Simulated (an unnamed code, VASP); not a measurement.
Two plane-wave programs on AlCl

```xyz
2
Lattice="0.0000 2.8486 2.7917 2.8486 0.0000 2.7917 2.8486 2.8486 0.0000" Properties=species:S:1:pos:R:3 pbc="T T T"
Al    2.8486    2.8486    2.7917
Cl    0.0000    0.0000    0.0000
```

Change from the starting cell: strain = -0.02.

Alike in both runs: task relaxation of the atoms; functional PBE; k mesh 8 × 8 × 8; occupations fermi-dirac, width 0.05 eV; no spin polarisation.

```csv
,VASP,unnamed code
version,VASP 6.6.1,unnamed code
potentials or method,"VASP PAW PBE potentials, release 64 (Al, Cl)",unnamed-code PAW
plane-wave cutoff (eV),520,420
valence electrons in the cell,10,10
```

```csv
,VASP,unnamed code,unnamed code less VASP
"gap on the k mesh at the Fermi level, each at its own relaxed structure (eV)",0.66,0.67,+0.006
```

Caveats: the relaxation stopped at its first step, so nothing moved. A k mesh can miss the band edges.

Time and hardware:

|  | VASP | unnamed code |
| --- | --- | --- |
| wall time | not given | 1.8 s |
| run on | 1 core | 2 threads |
| processor | Intel Xeon 6975P-C (Granite Rapids) | Arm Neoverse N1 |
| launch command | `mpirun -np 1 vasp_std > vasp.out` | `dft run input.yaml --threads 2 --pin off --max-ram 5632MiB --backend cpu --events-out ev --progress --plain --runs-dir out` |

Each run was timed once on a host shared with other jobs, which can slow it. The unnamed code's time covers its whole relaxation. The unnamed code was a development build.
